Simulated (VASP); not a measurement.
# Li (Im-3m) in VASP: notebook

Runs on Li. Level: RPBE. Tasks: single point.

All numbers are computed with VASP 6.6.1; they aren't measurements. Logs are shortened: lines on timing, memory, paths and dates and some standing lists are left out, and cuts for length are marked.

### 1 The structure

Symmetry: Im-3m, No. 229, cubic system. Conventional cell: a = 3.334 Å, b = 3.334 Å, c = 3.334 Å, α = 90.00°, β = 90.00°, γ = 90.00°. Li (site symmetry m-3m) is surrounded by 8 Li at 2.89 Å.

### 2 Single point, RPBE

Contents of INCAR:

```
PREC = Accurate ; ENCUT = 520
EDIFF = 1E-6 ; ISMEAR = -1
SIGMA = 0.1 ; LREAL = False
LASPH = True ; NELM = 60
ALGO = Normal ; ISIF = 2
LWAVE = False ; LCHARG = False
GGA = RP ; NBANDS = 8
```

Contents of KPOINTS:

```
Automatic mesh
0
Gamma
  21 21 21
```

Contents of POSCAR:

```
Li
1.0
   -1.6670953372      1.6670953372      1.6670953372
    1.6670953372     -1.6670953372      1.6670953372
    1.6670953372      1.6670953372     -1.6670953372
Li
1
Direct
    0.0000000000      0.0000000000      0.0000000000
```

Potentials or basis: VASP PAW PBE potentials, release 64 (Li_sv).

The run is started by

```console
$ cat potpaw_PBE.64/Li_sv/POTCAR > POTCAR
$ mpirun -np 1 vasp_std > vasp.out
```

OUTCAR:

```text
PREC = Accurate
   ENCUT = 520
   EDIFF = 1E-6
   ISMEAR = -1
   LREAL = False
   LASPH = True
   NELM = 60
   ISIF = 2
   GGA = RP

 ion  position               nearest neighbor table
   1  0.000  0.000  0.000-

  LATTYP: Found a body centered cubic cell.
 ALAT       =     3.3341906744

  Lattice vectors:

 A1 = (  -1.6670953372,   1.6670953372,   1.6670953372)
 A2 = (   1.6670953372,  -1.6670953372,   1.6670953372)
 A3 = (   1.6670953372,   1.6670953372,  -1.6670953372)

Analysis of symmetry for initial positions (statically):
=====================================================================
 Subroutine PRICEL returns:
 Original cell was already a primitive cell.

 Routine SETGRP: Setting up the symmetry group for a
 body centered cubic supercell.

 Subroutine GETGRP returns: Found 48 space group operations
 (whereof 48 operations were pure point group operations)
 out of a pool of 48 trial point group operations.

The static configuration has the point symmetry O_h .

Analysis of symmetry for dynamics (positions and initial velocities):
=====================================================================
 Subroutine PRICEL returns:
 Original cell was already a primitive cell.

 Routine SETGRP: Setting up the symmetry group for a
 body centered cubic supercell.

 Subroutine GETGRP returns: Found 48 space group operations
 (whereof 48 operations were pure point group operations)
 out of a pool of 48 trial point group operations.

The dynamic configuration has the point symmetry O_h .

 Subroutine INISYM returns: Found 48 space group operations
 (whereof 48 operations are pure point group operations),
 and found     1 'primitive' translations

----------------------------------------------------------------------------------------

                                     Primitive cell

  volume of cell :      18.5328

  direct lattice vectors                    reciprocal lattice vectors
    -1.667095337  1.667095337  1.667095337     0.000000000  0.299922859  0.299922859
     1.667095337 -1.667095337  1.667095337     0.299922859  0.000000000  0.299922859
     1.667095337  1.667095337 -1.667095337     0.299922859  0.299922859  0.000000000

  length of vectors
     2.887493825  2.887493825  2.887493825     0.424154975  0.424154975  0.424154975

  position of ions in fractional coordinates (direct lattice)
     0.000000000  0.000000000  0.000000000

  ion indices of the primitive-cell ions
   primitive index   ion index
                 1           1

----------------------------------------------------------------------------------------

 KPOINTS: Automatic mesh

Automatic generation of k-mesh.
 Grid dimensions read from file:
 generate k-points for:   21   21   21

 Generating k-lattice:

  Cartesian coordinates                     Fractional coordinates (reciprocal lattice)
     0.000000000  0.014282041  0.014282041     0.047619048  0.000000000  0.000000000
     0.014282041  0.000000000  0.014282041     0.000000000  0.047619048  0.000000000
     0.014282041  0.014282041  0.000000000     0.000000000  0.000000000  0.047619048

  Length of vectors
     0.020197856  0.020197856  0.020197856

  Shift w.r.t. Gamma in fractional coordinates (k-lattice)
     0.000000000  0.000000000  0.000000000

 Subroutine IBZKPT returns following result:
 ===========================================

 Found    286 irreducible k-points:

 Following reciprocal coordinates:
            Coordinates               Weight
  0.000000  0.000000  0.000000      1.000000
  0.047619  0.000000  0.000000     12.000000
  0.095238  0.000000  0.000000     12.000000
  0.142857  0.000000  0.000000     12.000000
  0.190476  0.000000  0.000000     12.000000
  0.238095  0.000000  0.000000     12.000000
[... 16 lines left out ...]
  0.142857  0.095238  0.000000     48.000000
  0.190476  0.095238  0.000000     48.000000
 [... further k-points ...]
   k-points           NKPTS =    286   k-points in BZ     NKDIM =    286   number of bands    NBANDS=      8
   number of dos      NEDOS =    301   number of ions     NIONS =      1
   total plane-waves  NPLWV =  13824
   dimension x,y,z NGX =    24 NGY =   24 NGZ =   24
   dimension x,y,z NGXF=    48 NGYF=   48 NGZF=   48
   ions per type =               1
   NGX,Y,Z   is equivalent  to a cutoff of  13.82, 13.82, 13.82 a.u.
   NGXF,Y,Z  is equivalent  to a cutoff of  27.64, 27.64, 27.64 a.u.
 SYSTEM =  unknown system
   PREC   = accura    normal or accurate (medium, high low for compatibility)
   ISTART =      0    job   : 0-new  1-cont  2-samecut
   ICHARG =      2    charge: 1-file 2-atom 10-const
   ISPIN  =      1    spin polarized calculation?
   LNONCOLLINEAR =      F non collinear calculations
   LSORBIT =      F    spin-orbit coupling
   LASPH  =      T    aspherical Exc in radial PAW
   ENCUT  =  520.0 eV  38.22 Ry    6.18 a.u.   5.37  5.37  5.37*2*pi/ulx,y,z
   NELM   =     60;   NELMIN=  2; NELMDL= -5     # of ELM steps
   EDIFF  = 0.1E-05   stopping-criterion for ELM
   LREAL  =      F    real-space projection
   EDIFFG = 0.1E-04   stopping-criterion for IOM
   NSW    =      0    number of steps for IOM
   IBRION =     -1    ionic relax: 0-MD 1-quasi-New 2-CG
   NFREE  =      0    steps in history (QN), initial steepest desc. (CG)
   ISIF   =      2    stress and relaxation
   ISYM   =      2    0-nonsym 1-usesym 2-fastsym
   POTIM  = 0.5000    time-step for ionic-motion
   TEBEG  =    0.0;   TEEND  =   0.0 temperature during run
   PSTRESS=    0.0 pullay stress
   NELECT =       3.0000    total number of electrons
   NUPDOWN=      -1.0000    fix difference up-down
   EMIN   =  10.00;   EMAX   =-10.00  energy-range for DOS
   EFERMI =   0.00;   METHOD = LEGACY
   ISMEAR =    -1;   SIGMA  =   0.10  broadening in eV -4-tet -1-fermi 0-gaus
   EFERMI_NEDOS =   21; number of points for ismear=-14 and -15
   IALGO  =     38    algorithm
   IMIX   =      4    mixing-type and parameters
     AMIX     =   0.40;   BMIX     =  1.00
     AMIX_MAG =   1.60;   BMIX_MAG =  1.00
  volume/ion in A,a.u.               =      18.53       125.07
  Fermi-wavevector in a.u.,A,eV,Ry     =   0.892212  1.686037 10.830817  0.796043
  Thomas-Fermi vector in A             =   2.014132
   LORBIT       =      0    0 simple, 1 ext, 2 COOP (PROOUT), +10 PAW based schemes
   GGA     = RP    functional components
   LHFCALC =     F    Hartree Fock is set to
   AEXX    =    0.0000 exact exchange contribution
   IVDW    =     0    specifies the selected vdW correction
   LEPSILON=     F    determine dielectric tensor
   LRPA    =     F    only Hartree local field effects (RPA)
 non-spin polarized calculation
  energy-cutoff  :      520.00
  volume of cell :       18.53
 maximum number of plane-waves:       531
 NGX is ok and might be reduce to    24
   NGX = 11   NGY = 11   NGZ = 11

 number of electron       3.0000004 magnetization

 Free energy of the ion-electron system (eV)
  ---------------------------------------------------
  ext. energy  EPLUGINS =         0.00000000
  ---------------------------------------------------
  free energy    TOTEN  =        -1.80375348 eV

  energy without entropy =       -1.78808843  energy(sigma->0) =       -1.79592096

 E-fermi :   0.9684     XC(G=0):  -7.2256

 val. band max:        0.9681740982   @ k =   0.4286   0.0476   0.0000
 cond. band min:       0.9852604619   @ k =  -0.3810   0.4762   0.0476
 fundamental gap:      0.0170863637
 Fermi energy:         0.9683817770

 k-point     1 :       0.0000    0.0000    0.0000
  band No.  band energies     occupation
      1     -45.6204      2.00000
      2      -2.7338      2.00000
      3      16.8104      0.00000
      4      16.8104      0.00000
      5      16.8105      0.00000
      6      21.4729      0.00000
      7      21.4729      0.00000
      8      21.4730      0.00000

 k-point     2 :       0.0476    0.0000    0.0000
  band No.  band energies     occupation
      1     -45.6197      2.00000
      2      -2.6890      2.00000
      3      16.4712      0.00000
      4      16.5424      0.00000
      5      16.7194      0.00000
      6      20.6052      0.00000
      7      20.7412      0.00000
      8      21.8395      0.00000

 k-point     3 :       0.0952    0.0000    0.0000
  band No.  band energies     occupation
      1     -45.6180      2.00000
      2      -2.5559      2.00000
      3      15.4477      0.00000
      4      15.9202      0.00000
      5      16.4544      0.00000
      6      19.5959      0.00000
      7      19.7107      0.00000
      8      21.4035      0.00000

 k-point     4 :       0.1429    0.0000    0.0000
  band No.  band energies     occupation
      1     -45.6153      2.00000
      2      -2.3338      2.00000
      3      13.9515      0.00000
      4      15.1915      0.00000
      5      16.0518      0.00000
      6      18.7553      0.00000
      7      19.0849      0.00000
      8      21.2708      0.00000

 k-point     5 :       0.1905    0.0000    0.0000
  band No.  band energies     occupation
      1     -45.6118      2.00000
      2      -2.0224      2.00000
      3      12.2979      0.00000
      4      14.4796      0.00000
      5      15.5751      0.00000
      6      17.9095      0.00000
      7      18.8652      0.00000
      8      21.4035      0.00000
[... 177 lines left out ...]
 k-point    22 :       0.0952    0.0952    0.0000
  band No.  band energies     occupation
      1     -45.6137      2.00000
      2      -2.2000      2.00000
      3      13.8316      0.00000
      4      14.1066      0.00000
      5      15.4048      0.00000
      6      18.9521      0.00000
      7      19.2461      0.00000
      8      21.3751      0.00000

 k-point    23 :       0.1429    0.0952    0.0000
  band No.  band energies     occupation
      1     -45.6104      2.00000
      2      -1.8881      2.00000
      3      12.2934      0.00000
      4      13.3545      0.00000
      5      14.8157      0.00000
      6      18.8126      0.00000
      7      19.0518      0.00000
      8      21.5552      0.00000

 k-point    24 :       0.1905    0.0952    0.0000
  band No.  band energies     occupation
      1     -45.6068      2.00000
      2      -1.4875      2.00000
      3      10.6782      0.00000
      4      12.7344      0.00000
      5      14.2601      0.00000
      6      18.6038      0.00000
      7      18.9264      0.00000
      8      21.8813      0.00000

 [... further k-points ...]
[... 5 lines left out ...]
  --------------------------------------------------------------------------------------
  -------------------------------------------------------------------------------------
  Total        0.2309601      0.2309601      0.2309601      0.0000000      0.0000000     -0.0000000
  in kB       19.9666986     19.9666986     19.9666986      0.0000000      0.0000000     -0.0000000
  external PRESSURE =      19.9666986 kB  Pullay stress =       0.0000000 kB

 VOLUME and BASIS-vectors are now :
 -----------------------------------------------------------------------------
  energy-cutoff  :      520.00
  volume of cell :       18.53
      direct lattice vectors                 reciprocal lattice vectors
    -1.667095337  1.667095337  1.667095337     0.000000000  0.299922859  0.299922859
     1.667095337 -1.667095337  1.667095337     0.299922859  0.000000000  0.299922859
     1.667095337  1.667095337 -1.667095337     0.299922859  0.299922859  0.000000000

 POSITION                                       TOTAL-FORCE (eV/Angst)
 -----------------------------------------------------------------------------------
      0.00000      0.00000      0.00000         0.000000     -0.000000     -0.000000
 -----------------------------------------------------------------------------------
    total drift:                               -0.000000     -0.000000      0.000000

  FREE ENERGIE OF THE ION-ELECTRON SYSTEM (eV)
  ---------------------------------------------------
  free  energy   TOTEN  =        -1.8037534825 eV

  energy  without entropy=       -1.7880884292  energy(sigma->0) =       -1.79592096
```

Run time: 78 s. Hardware: 1 thread of AMD EPYC 7R13, shared host; peak memory 0.12 GiB.

What came out:

* Free energy: -1.8038 eV
* Band gap on the k mesh: none (metal or under the smearing width)

Caveat: the cutoff is under 1.25 times the usual one of these potentials, so pressure, stress and relaxed cells hold a basis-set (Pulay) error; the PAW data sets were made with another functional, which shifts forces and pressure a little.

### 3 Single point, RPBE

This run uses another cell than the first one, of 19.38 Å³/atom, 1.045 times its volume.

Contents of INCAR:

```
  PREC = Accurate
  ENCUT = 520
  EDIFF = 1E-6
  ISMEAR = -1
  SIGMA = 0.1
  LREAL = False
  LASPH = True
  NELM = 100
  ALGO = Normal
  ISIF = 2
  LWAVE = False
  LCHARG = False
  GGA = RP
  NBANDS = 8
```

KPOINTS is that of step 2.

Contents of POSCAR:

```
Li
1.0
   -1.6919810260      1.6919810260      1.6919810260
    1.6919810260     -1.6919810260      1.6919810260
    1.6919810260      1.6919810260     -1.6919810260
Li
1
Direct
    0.0000000000      0.0000000000      0.0000000000
```

Potentials or basis: VASP PAW PBE potentials, release 64 (Li_sv).

The run is started by

```console
$ cat potpaw_PBE.64/Li_sv/POTCAR > POTCAR
$ mpirun -np 1 vasp_std > vasp.out
```

Run time: 83 s. Hardware: 1 thread of AMD EPYC 7R13, shared host; peak memory 0.12 GiB.

Results (log left out):

| Quantity | Value |
| --- | --- |
| Free energy | -1.8127 eV |
| Band gap on the k mesh | none (metal or under the smearing width) |

Levels at points of the mesh, in eV from the Fermi level:
| k point | band 1 | band 2 | band 3 | band 4 | band 5 | band 6 |
| --- | --- | --- | --- | --- | --- | --- |
| (0.00, 0.00, 0.00) | -46.66 | -3.64 | 15.34 | 15.34 | 15.34 | 19.92 |

Caveat: the cutoff is under 1.25 times the usual one of these potentials, so pressure, stress and relaxed cells hold a basis-set (Pulay) error; the PAW data sets were made with another functional, which shifts forces and pressure a little.
